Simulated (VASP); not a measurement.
Computed with PBE GGA, VASP's PBE PAW potentials (set 64) (plane waves; VASP).

VASP input:

**INCAR**
```
SYSTEM = K(211) slab
PREC = Normal
ENCUT = 400
EDIFF = 1E-6
NELM = 100
ALGO = Normal
LREAL = .FALSE.
LASPH = .TRUE.
ISMEAR = 1
SIGMA = 0.1
GGA = PE
LWAVE = .FALSE.
LCHARG = .FALSE.
NELMIN = 4
LDIPOL = .TRUE.
IDIPOL = 3
DIPOL = 0.5 0.5 0.5
LVHAR = .TRUE.
LORBIT = 11
```

KPOINTS:
```
Automatic mesh
0
Gamma
6 4 1
0 0 0
```

POSCAR:
```
K(211) slab
1
    4.5726140000     0.0000000000     0.0000000000
    0.0000000000     7.4670480000     0.0000000000
    0.0000000000     0.0000000000    30.0888570000
K
7
Direct
  0.4940656705   0.5000000000   0.2856446510
  0.8398083578   0.0000000000   0.3561661317
  0.1663898777   0.5000000000   0.4283678989
  0.5000000000   0.0000000000   0.5000000000
  0.8336101223   0.5000000000   0.5716321011
  0.1601916422   0.0000000000   0.6438338683
  0.5059343295   0.5000000000   0.7143553490
```

POTCAR, in this order: K_sv (PBE.64 set). Program: vasp_std. Read from the step before: WAVECAR.

Output of the run:

**OUTCAR**
```
 ion  position               nearest neighbor table
   1  0.494  0.500  0.286-
   2  0.840  0.000  0.356-
   3  0.166  0.500  0.428-
   4  0.500  0.000  0.500-
   5  0.834  0.500  0.572-
   6  0.160  0.000  0.644-
   7  0.506  0.500  0.714-
  LATTYP: Found a simple orthorhombic cell.
 ALAT       =     4.5726140000
 B/A-ratio  =     1.6329932944
 C/A-ratio  =     6.5802311326
 Subroutine PRICEL returns:
 Original cell was already a primitive cell.
 Subroutine GETGRP returns: Found  4 space group operations
The static configuration has the point symmetry C_2h.
The dynamic configuration has the point symmetry C_2h.
 Subroutine INISYM returns: Found  4 space group operations
 Subroutine IBZKPT returns following result:
 Found     12 irreducible k-points:

 Following reciprocal coordinates:
            Coordinates               Weight
  0.000000  0.000000  0.000000      1.000000
  0.166667  0.000000  0.000000      2.000000
  0.333333  0.000000  0.000000      2.000000
  0.500000  0.000000  0.000000      1.000000
  0.000000  0.250000  0.000000      2.000000
  0.166667  0.250000  0.000000      4.000000
  0.333333  0.250000  0.000000      4.000000
  0.500000  0.250000  0.000000      2.000000
  0.000000  0.500000  0.000000      1.000000
  0.166667  0.500000  0.000000      2.000000
  0.333333  0.500000  0.000000      2.000000
  0.500000  0.500000  0.000000      1.000000
   k-points           NKPTS =     12   k-points in BZ     NKDIM =     12   number of bands    NBANDS=     37
   number of dos      NEDOS =    301   number of ions     NIONS =      7
   total plane-waves  NPLWV = 144000
   dimension x,y,z NGX =    24 NGY =   40 NGZ =  150
   dimension x,y,z NGXF=    48 NGYF=   80 NGZF=  300
...
```

File OSZICAR:
```
       N       E                     dE             d eps       ncg     rms          rms(c)
DAV:   1    -0.676145264922E+01   -0.67615E+01   -0.91281E-06  1394   0.115E-02    0.297E-03
DAV:   2    -0.676145239599E+01    0.25323E-06   -0.17422E-06   871   0.503E-03    0.155E-03
DAV:   3    -0.676145229212E+01    0.10387E-06   -0.31839E-07   564   0.257E-03    0.583E-04
DAV:   4    -0.676145227790E+01    0.14218E-07   -0.11437E-07   539   0.124E-03
   1 F= -.67614523E+01 E0= -.67577816E+01  d E =-.110119E-01
```

OUTCAR:
```
------------------------ aborting loop because EDIFF is reached ----------------------------------------
  FORCE on cell =-STRESS in cart. coord.  units (eV):
  Direction    XX          YY          ZZ          XY          YZ          ZX
  --------------------------------------------------------------------------------------
  Total       -0.3826456     -0.2758462     -0.1058756      0.0000000      0.0000000      0.0906741
  in kB       -0.5967441     -0.4301881     -0.1651153      0.0000000      0.0000000      0.1414082
  external PRESSURE =      -0.3973492 kB  Pullay stress =       0.0000000 kB
  volume of cell :     1027.35
      direct lattice vectors                 reciprocal lattice vectors
     4.572614000  0.000000000  0.000000000     0.218693290  0.000000000  0.000000000
     0.000000000  7.467048000  0.000000000     0.000000000  0.133921732  0.000000000
     0.000000000  0.000000000 30.088857000     0.000000000  0.000000000  0.033234895
 POSITION                                       TOTAL-FORCE (eV/Angst)
 -----------------------------------------------------------------------------------
      2.25917      3.73352      8.59472        -0.023440     -0.000000      0.012080
      3.84012      0.00000     10.71663         0.025539     -0.000000     -0.011889
      0.76084      3.73352     12.88910        -0.001924      0.000000      0.003920
      2.28631      0.00000     15.04443        -0.000000      0.000000      0.000000
      3.81178      3.73352     17.19976         0.001924      0.000000     -0.003920
      0.73249      0.00000     19.37223        -0.025539      0.000000      0.011889
      2.31344      3.73352     21.49414         0.023440      0.000000     -0.012080
 -----------------------------------------------------------------------------------
    total drift:                                0.000000      0.000000      0.000000
  FREE ENERGIE OF THE ION-ELECTRON SYSTEM (eV)
  ---------------------------------------------------
  free  energy   TOTEN  =        -6.7614522779 eV

  energy  without entropy=       -6.7504403750  energy(sigma->0) =       -6.75778164

 total charge

# of ion       s       p       d       tot
------------------------------------------
    1        1.984   5.545   0.003   7.532
    2        1.980   5.551   0.004   7.536
    3        1.978   5.554   0.005   7.537
    4        1.980   5.553   0.004   7.537
    5        1.978   5.554   0.005   7.537
    6        1.980   5.551   0.004   7.536
    7        1.984   5.545   0.003   7.532
--------------------------------------------------
tot         13.865  38.852   0.030  52.747
```
(Selected blocks of OUTCAR.)

The cell is a thin slab with vacuum, built from K (bcc): (211) face.
